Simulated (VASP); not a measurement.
# NiMoIrPdW (R3m) in VASP: single point with PBE

Aim: the single point of NiMoIrPdW with PBE.

All numbers are computed with VASP 6.6.1; they aren't measurements. Logs are shortened: lines on timing, memory, paths and dates and some standing lists are left out, and cuts for length are marked.

## Step 1: The cell of the first run

Symmetry: R3m, No. 160, trigonal system. Conventional cell: a = 4.382 Å, b = 4.382 Å, c = 13.322 Å, α = 90.00°, β = 90.00°, γ = 120.00°. Ni (site symmetry 3m) has 4 Mo at 2.55 to 3.16 Å and 3 W at 2.60 Å and 3 Ir at 2.78 Å and 4 Pd at 2.78 to 3.02 Å within 3.4 Å. Within 3.3 Å of Mo (site symmetry 3m) lie 4 W at 2.49 to 3.20 Å and 4 Ni at 2.55 to 3.16 Å and 3 Ir at 2.64 Å and 3 Pd at 2.68 Å. Within 3.5 Å of Pd (site symmetry 3m) lie 3 Mo at 2.68 Å and 3 W at 2.74 Å and 4 Ni at 2.78 to 3.02 Å and 4 Ir at 2.81 to 3.01 Å. Ir (site symmetry 3m) has 3 Mo at 2.64 Å and 4 W at 2.69 to 3.08 Å and 3 Ni at 2.78 Å and 4 Pd at 2.81 to 3.01 Å within 3.5 Å. Within 3.3 Å of W (site symmetry 3m) lie 4 Mo at 2.49 to 3.20 Å and 3 Ni at 2.60 Å and 4 Ir at 2.69 to 3.08 Å and 3 Pd at 2.74 Å.

## Step 2: Single point, PBE, collinear spin, ferromagnetic start

Contents of INCAR:

```
PREC = Accurate
ENCUT = 600
EDIFF = 1E-6
ISMEAR = 0
SIGMA = 0.2
LREAL = F
LASPH = T
NELM = 200
ALGO = Normal
ISIF = 2
LWAVE = F
LCHARG = T
ISPIN = 2
MAGMOM = 2 0 0 0 0
LORBIT = 11
LMAXMIX = 4
GGA = PE
LELF = T
LVHAR = T
NBANDS = 40
GGA_COMPAT = F
```

Contents of KPOINTS:

```
Automatic mesh
0
Gamma
  5 5 5
```

Contents of POSCAR:

```
NiMoIrPdW
1.0
    2.1912115494      1.2650965779      4.4406105515
   -2.1912115494      1.2650965779      4.4406105515
    0.0000000000     -2.5301931558      4.4406105515
Ni Mo Pd Ir W
1 1 1 1 1
Direct
    0.2118469366      0.2118469366      0.2118469366
    0.4033109798      0.4033109798      0.4033109798
    0.0029409584      0.0029409584      0.0029409584
    0.7918805291      0.7918805291      0.7918805291
    0.5900205961      0.5900205961      0.5900205961
```

Potentials or basis: VASP PAW PBE potentials, release 64 (Ni, Mo_sv, Pd, Ir, W_sv).

On the command line:

```sh
> cat potpaw_PBE.64/Ni/POTCAR potpaw_PBE.64/Mo_sv/POTCAR potpaw_PBE.64/Pd/POTCAR potpaw_PBE.64/Ir/POTCAR potpaw_PBE.64/W_sv/POTCAR > POTCAR
> mpirun -np 1 vasp_std > vasp.out
```

OUTCAR:

```text
PREC = Accurate
   ENCUT = 600
   EDIFF = 1E-6
   ISMEAR = 0
   LREAL = F
   LASPH = T
   NELM = 200
   ISIF = 2
   ISPIN = 2
   LORBIT = 11
   GGA = PE

 ion  position               nearest neighbor table
   1  0.212  0.212  0.212-   2 2.55   5 2.60   5 2.60   5 2.60   4 2.78   4 2.78   4 2.78   3 2.78
                             3 3.02   3 3.02   3 3.02   2 3.16   2 3.16   2 3.16
   2  0.403  0.403  0.403-   5 2.49   1 2.55   4 2.64   4 2.64   4 2.64   3 2.68   3 2.68   3 2.68
                             1 3.16   1 3.16   1 3.16   5 3.20   5 3.20   5 3.20
   3  0.003  0.003  0.003-   2 2.68   2 2.68   2 2.68   5 2.74   5 2.74   5 2.74   1 2.78   4 2.81
                             4 3.01   4 3.01   4 3.01   1 3.02   1 3.02   1 3.02
   4  0.792  0.792  0.792-   2 2.64   2 2.64   2 2.64   5 2.69   1 2.78   1 2.78   1 2.78   3 2.81
                             3 3.01   3 3.01   3 3.01   5 3.08   5 3.08   5 3.08
   5  0.590  0.590  0.590-   2 2.49   1 2.60   1 2.60   1 2.60   4 2.69   3 2.74   3 2.74   3 2.74
                             4 3.08   4 3.08   4 3.08   2 3.20   2 3.20   2 3.20

  LATTYP: Found a trigonal (rhomboedric) cell.
 ALAT       =     5.1108609329
 COS(alpha) =     0.6323703892

  Lattice vectors:

 A1 = (   2.1912115494,   1.2650965779,   4.4406105515)
 A2 = (  -2.1912115494,   1.2650965779,   4.4406105515)
 A3 = (   0.0000000000,  -2.5301931558,   4.4406105515)

Analysis of symmetry for initial positions (statically):
=====================================================================
 Subroutine PRICEL returns:
 Original cell was already a primitive cell.

 Routine SETGRP: Setting up the symmetry group for a
 trigonal (rhombohedral) supercell.

 Subroutine GETGRP returns: Found  6 space group operations
 (whereof  6 operations were pure point group operations)
 out of a pool of 12 trial point group operations.

The static configuration has the point symmetry C_3v.

Analysis of symmetry for dynamics (positions and initial velocities):
=====================================================================
 Subroutine PRICEL returns:
 Original cell was already a primitive cell.

 Routine SETGRP: Setting up the symmetry group for a
 trigonal (rhombohedral) supercell.

 Subroutine GETGRP returns: Found  6 space group operations
 (whereof  6 operations were pure point group operations)
 out of a pool of 12 trial point group operations.

The dynamic configuration has the point symmetry C_3v.

Analysis of structural, dynamic, and magnetic symmetry:
=====================================================================
 Subroutine PRICEL returns:
 Original cell was already a primitive cell.

 Routine SETGRP: Setting up the symmetry group for a
 trigonal (rhombohedral) supercell.

 Subroutine GETGRP returns: Found  6 space group operations
 (whereof  6 operations were pure point group operations)
 out of a pool of 12 trial point group operations.

The overall configuration has the point symmetry C_3v.

 Subroutine INISYM returns: Found  6 space group operations
 (whereof  6 operations are pure point group operations),
 and found     1 'primitive' translations

----------------------------------------------------------------------------------------

                                     Primitive cell

  volume of cell :      73.8587

  direct lattice vectors                    reciprocal lattice vectors
     2.191211549  1.265096578  4.440610551     0.228184266  0.131742248  0.075064753
    -2.191211549  1.265096578  4.440610551    -0.228184266  0.131742248  0.075064753
     0.000000000 -2.530193156  4.440610551     0.000000000 -0.263484495  0.075064753

  length of vectors
     5.110860933  5.110860933  5.110860933     0.273968605  0.273968605  0.273968605

  position of ions in fractional coordinates (direct lattice)
     0.211846937  0.211846937  0.211846937
     0.403310980  0.403310980  0.403310980
     0.002940958  0.002940958  0.002940958
     0.791880529  0.791880529  0.791880529
     0.590020596  0.590020596  0.590020596

  ion indices of the primitive-cell ions
   primitive index   ion index
                 1           1
                 2           2
                 3           3
                 4           4
                 5           5

----------------------------------------------------------------------------------------

 KPOINTS: Automatic mesh

Automatic generation of k-mesh.
 Grid dimensions read from file:
 generate k-points for:    5    5    5

 Generating k-lattice:

  Cartesian coordinates                     Fractional coordinates (reciprocal lattice)
     0.045636853  0.026348450  0.015012951     0.200000000  0.000000000  0.000000000
    -0.045636853  0.026348450  0.015012951     0.000000000  0.200000000  0.000000000
     0.000000000 -0.052696899  0.015012951     0.000000000  0.000000000  0.200000000

  Length of vectors
     0.054793721  0.054793721  0.054793721

  Shift w.r.t. Gamma in fractional coordinates (k-lattice)
     0.000000000  0.000000000  0.000000000

 Subroutine IBZKPT returns following result:
 ===========================================

 Found     19 irreducible k-points:

 Following reciprocal coordinates:
            Coordinates               Weight
  0.000000  0.000000  0.000000      1.000000
  0.200000  0.000000  0.000000      6.000000
  0.400000 -0.000000  0.000000      6.000000
  0.200000  0.200000  0.000000      6.000000
  0.400000  0.200000 -0.000000     12.000000
 -0.400000  0.200000  0.000000     12.000000
[... 11 lines left out ...]
  0.400000  0.400000  0.400000      2.000000
 -0.400000  0.400000  0.400000      6.000000
   k-points           NKPTS =     19   k-points in BZ     NKDIM =     19   number of bands    NBANDS=     40
   number of dos      NEDOS =    301   number of ions     NIONS =      5
   total plane-waves  NPLWV =  74088
   dimension x,y,z NGX =    42 NGY =   42 NGZ =   42
   dimension x,y,z NGXF=    84 NGYF=   84 NGZF=   84
   ions per type =               1   1   1   1   1
   NGX,Y,Z   is equivalent  to a cutoff of  13.66, 13.66, 13.66 a.u.
   NGXF,Y,Z  is equivalent  to a cutoff of  27.32, 27.32, 27.32 a.u.
 SYSTEM =  unknown system
   PREC   = accura    normal or accurate (medium, high low for compatibility)
   ISTART =      0    job   : 0-new  1-cont  2-samecut
   ICHARG =      2    charge: 1-file 2-atom 10-const
   ISPIN  =      2    spin polarized calculation?
   LNONCOLLINEAR =      F non collinear calculations
   LSORBIT =      F    spin-orbit coupling
   LASPH  =      T    aspherical Exc in radial PAW
   ENCUT  =  600.0 eV  44.10 Ry    6.64 a.u.  10.21 10.21 10.21*2*pi/ulx,y,z
   NELM   =    200;   NELMIN=  2; NELMDL= -5     # of ELM steps
   EDIFF  = 0.1E-05   stopping-criterion for ELM
   LREAL  =      F    real-space projection
   EDIFFG = 0.1E-04   stopping-criterion for IOM
   NSW    =      0    number of steps for IOM
   IBRION =     -1    ionic relax: 0-MD 1-quasi-New 2-CG
   NFREE  =      0    steps in history (QN), initial steepest desc. (CG)
   ISIF   =      2    stress and relaxation
   ISYM   =      2    0-nonsym 1-usesym 2-fastsym
   POTIM  = 0.5000    time-step for ionic-motion
   TEBEG  =    0.0;   TEEND  =   0.0 temperature during run
   PSTRESS=    0.0 pullay stress
   NELECT =      57.0000    total number of electrons
   NUPDOWN=      -1.0000    fix difference up-down
   EMIN   =  10.00;   EMAX   =-10.00  energy-range for DOS
   EFERMI =   0.00;   METHOD = LEGACY
   ISMEAR =     0;   SIGMA  =   0.20  broadening in eV -4-tet -1-fermi 0-gaus
   EFERMI_NEDOS =   21; number of points for ismear=-14 and -15
   IALGO  =     38    algorithm
   IMIX   =      4    mixing-type and parameters
     AMIX     =   0.40;   BMIX     =  1.00
     AMIX_MAG =   1.60;   BMIX_MAG =  1.00
  volume/ion in A,a.u.               =      14.77        99.68
  Fermi-wavevector in a.u.,A,eV,Ry     =   1.501640  2.837688 30.680083  2.254922
  Thomas-Fermi vector in A             =   2.612984
   LORBIT       =     11    0 simple, 1 ext, 2 COOP (PROOUT), +10 PAW based schemes
   GGA     = PE    functional components
   LHFCALC =     F    Hartree Fock is set to
   AEXX    =    0.0000 exact exchange contribution
   IVDW    =     0    specifies the selected vdW correction
   LEPSILON=     F    determine dielectric tensor
   LRPA    =     F    only Hartree local field effects (RPA)
 spin polarized calculation
 Gauss-broadening in eV      SIGMA  =   0.20
  energy-cutoff  :      600.00
  volume of cell :       73.86
 maximum number of plane-waves:      2487
 NGX is ok and might be reduce to    42
   NGX = 21   NGY = 21   NGZ = 21

 number of electron      57.0000000 magnetization       0.0025512

 Free energy of the ion-electron system (eV)
  ---------------------------------------------------
  ext. energy  EPLUGINS =         0.00000000
  ---------------------------------------------------
  free energy    TOTEN  =       -42.67485668 eV

  energy without entropy =      -42.55573415  energy(sigma->0) =      -42.61529541

 E-fermi :  10.5046     XC(G=0): -13.2863

 val. band max:       10.4985537247   @ k =   0.4000   0.2000  -0.0000
 cond. band min:      10.5105999666   @ k =   0.4000   0.2000   0.2000
 fundamental gap:      0.0120462419
 Fermi energy:        10.5046163820

 spin component 1

 k-point     1 :       0.0000    0.0000    0.0000
  band No.  band energies     occupation
      1     -63.9735      1.00000
      2     -50.8015      1.00000
      3     -28.1987      1.00000
      4     -28.1714      1.00000
      5     -28.1714      1.00000
      6     -24.9309      1.00000
[... 32 lines left out ...]
     39      18.9073      0.00000
     40      19.4361      0.00000

 k-point     2 :       0.2000    0.0000    0.0000
  band No.  band energies     occupation
      1     -63.9734      1.00000
      2     -50.8011      1.00000
      3     -28.1964      1.00000
      4     -28.1732      1.00000
      5     -28.1716      1.00000
      6     -24.9327      1.00000
[... 720 lines left out ...]
     39      18.9625      0.00000
     40      18.9797      0.00000

 k-point    19 :      -0.4000    0.4000    0.4000
  band No.  band energies     occupation
      1     -63.9733      1.00000
      2     -50.8015      1.00000
      3     -28.1814      1.00000
      4     -28.1734      1.00000
      5     -28.1707      1.00000
      6     -24.9300      1.00000
[... 32 lines left out ...]
     39      18.4470      0.00000
     40      19.1831      0.00000
 Fermi energy:        10.5046163820

 spin component 2

 k-point     1 :       0.0000    0.0000    0.0000
  band No.  band energies     occupation
      1     -63.9734      1.00000
      2     -50.8009      1.00000
      3     -28.1984      1.00000
      4     -28.1713      1.00000
      5     -28.1713      1.00000
      6     -24.9303      1.00000
[... 32 lines left out ...]
     39      18.9075      0.00000
     40      19.4362      0.00000

 k-point     2 :       0.2000    0.0000    0.0000
  band No.  band energies     occupation
      1     -63.9733      1.00000
      2     -50.8006      1.00000
      3     -28.1962      1.00000
      4     -28.1731      1.00000
      5     -28.1715      1.00000
      6     -24.9321      1.00000
[... 720 lines left out ...]
     39      18.9628      0.00000
     40      18.9799      0.00000

 k-point    19 :      -0.4000    0.4000    0.4000
  band No.  band energies     occupation
      1     -63.9732      1.00000
      2     -50.8009      1.00000
      3     -28.1812      1.00000
      4     -28.1733      1.00000
      5     -28.1705      1.00000
      6     -24.9294      1.00000
[... 32 lines left out ...]
     39      18.4472      0.00000
     40      19.1832      0.00000

------------------------ aborting loop because EDIFF is reached ----------------------------------------

  FORCE on cell =-STRESS in cart. coord.  units (eV):
  Direction    XX          YY          ZZ          XY          YZ          ZX
  --------------------------------------------------------------------------------------
  -------------------------------------------------------------------------------------
  Total        0.0339458      0.0339458     -0.0797047      0.0000000      0.0000000     -0.0000000
  in kB        0.7363676      0.7363676     -1.7289901      0.0000000      0.0000000     -0.0000000
  external PRESSURE =      -0.0854183 kB  Pullay stress =       0.0000000 kB

 VOLUME and BASIS-vectors are now :
 -----------------------------------------------------------------------------
  energy-cutoff  :      600.00
  volume of cell :       73.86
      direct lattice vectors                 reciprocal lattice vectors
     2.191211549  1.265096578  4.440610551     0.228184266  0.131742248  0.075064753
    -2.191211549  1.265096578  4.440610551    -0.228184266  0.131742248  0.075064753
     0.000000000 -2.530193156  4.440610551     0.000000000 -0.263484495  0.075064753

 POSITION                                       TOTAL-FORCE (eV/Angst)
 -----------------------------------------------------------------------------------
      0.00000      0.00000      2.82219         0.000000      0.000000     -0.046567
      0.00000      0.00000      5.37284         0.000000     -0.000000     -0.004633
      0.00000      0.00000      0.03918         0.000000      0.000000      0.025673
      0.00000      0.00000     10.54930         0.000000      0.000000     -0.032800
      0.00000      0.00000      7.86016         0.000000     -0.000000      0.058327
 -----------------------------------------------------------------------------------
    total drift:                                0.000000     -0.000000      0.000527

  FREE ENERGIE OF THE ION-ELECTRON SYSTEM (eV)
  ---------------------------------------------------
  free  energy   TOTEN  =       -42.6748566758 eV

  energy  without entropy=      -42.5557341501  energy(sigma->0) =      -42.61529541

 total charge

# of ion       s       p       d       tot
------------------------------------------
    1        0.480   0.479   8.328   9.287
    2        2.368   6.201   3.888  12.458
    3        0.561   0.605   8.544   9.710
    4        0.707   0.641   6.926   8.273
    5        2.383   6.274   3.241  11.898
--------------------------------------------------
tot          6.499  14.201  30.927  51.627

 magnetization (x)

# of ion       s       p       d       tot
------------------------------------------
    1       -0.000  -0.000   0.001   0.001
    2        0.000   0.000   0.001   0.001
    3        0.000   0.000   0.000   0.000
    4       -0.000  -0.000   0.000   0.000
    5        0.000   0.000   0.000   0.000
--------------------------------------------------
tot          0.000   0.000   0.002   0.002
```

It took 8.2 min on 1 thread of Oxide Virtual Turin-like, shared host; peak memory 0.37 GiB.

Results:

```
Free energy                                           : -42.6749 eV
Pressure                                              : 0.0 GPa
Largest force                                         : 0.058 eV/Å
Net moment                                            : 0.00 μB per cell
Valence electrons inside the program's atomic spheres : Ni 9.29; Mo 12.46; Pd 9.71; Ir 8.27; W 11.90
```

Forces on the atoms (eV/Å):
```
Ni   0.000  0.000 -0.047
Mo   0.000  0.000 -0.005
Pd   0.000  0.000  0.026
Ir   0.000  0.000 -0.033
W    0.000  0.000  0.058
```

Caveat: the moments typed at the start vanished in this run; spin-orbit coupling is left out, which moves the levels of the heavy elements.
